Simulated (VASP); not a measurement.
Input:

```yaml
crystal:
  lattice:
    - [2.79168, 1.61177, 4.73180]
    - [-2.79168, 1.61177, 4.73180]
    - [0.00000, -3.22355, 4.73180]
  atoms:
    - { symbol: Gd, position: [0.29205, 0.29205, 0.29205] }
    - { symbol: Gd, position: [0.79205, 0.79205, 0.79205] }
    - { symbol: Sc, position: [0.01450, 0.01450, 0.01450] }
    - { symbol: Sc, position: [0.51450, 0.51450, 0.51450] }
    - { symbol: O, position: [0.72578, 0.14671, 0.37125] }
    - { symbol: O, position: [0.37125, 0.72578, 0.14671] }
    - { symbol: O, position: [0.14671, 0.37125, 0.72578] }
    - { symbol: O, position: [0.87125, 0.64671, 0.22578] }
    - { symbol: O, position: [0.22578, 0.87125, 0.64671] }
    - { symbol: O, position: [0.64671, 0.22578, 0.87125] }
```

Computed with PBEsol GGA, VASP's PBE PAW potentials (set 64) (plane waves; VASP). Settings: 520 eV cut-off, 6×6×6 Γ-centred mesh, Gaussian smearing of 0.010 eV, potentials Gd_3 Sc_sv O.

The 4f electrons are frozen in the core of the lanthanide potential, so 4f levels, which can set the real gap, and their magnetism are missing.

Q: Give the direction-averaged independent-particle dielectric function (no local fields, no excitons; fine structure carries the noise of the k-mesh).

A: 
| ħω (eV) | ε₁ | ε₂ |
|---|---|---|
| 0.00 | 4.85 | 0.00 |
| 0.40 | 4.86 | 0.00 |
| 0.80 | 4.90 | 0.00 |
| 1.20 | 4.95 | 0.00 |
| 1.60 | 5.03 | 0.00 |
| 2.00 | 5.14 | 0.00 |
| 2.40 | 5.28 | 0.00 |
| 2.80 | 5.47 | 0.00 |
| 3.20 | 5.73 | 0.00 |
| 3.60 | 6.10 | 0.00 |
| 4.00 | 6.65 | 0.00 |
| 4.40 | 7.68 | 0.02 |
| 4.80 | 8.34 | 2.23 |
| 5.20 | 8.41 | 3.34 |
| 5.60 | 7.84 | 5.24 |
| 6.00 | 6.50 | 6.62 |
| 6.40 | 5.10 | 7.34 |
| 6.80 | 4.00 | 5.64 |
| 7.20 | 3.78 | 5.66 |
| 7.60 | 3.52 | 5.71 |
| 8.00 | 3.28 | 6.14 |
| 8.40 | 2.54 | 5.54 |
| 8.80 | 1.39 | 7.62 |
| 9.20 | 0.39 | 6.38 |
| 9.60 | -0.10 | 5.22 |
| 10.00 | -1.09 | 5.76 |
| 10.40 | -2.07 | 4.28 |
| 10.80 | -1.91 | 2.68 |
| 11.20 | -1.50 | 2.34 |
| 11.60 | -1.33 | 1.53 |
| 12.00 | -0.79 | 1.20 |
| 12.40 | -0.59 | 1.04 |
ε₂ peaks at 6.1 eV (height 7.3), 8.2 eV (height 6.9), 8.8 eV (height 7.6), 9.8 eV (height 6.3); ε₁(0) averages 4.85, so the electronic refractive index below the gap tends to √4.85 = 2.20.

The structure was generated: GdScO3 was put into the LiNbO3 type (R3c), which need not be its known phase. It was relaxed first.
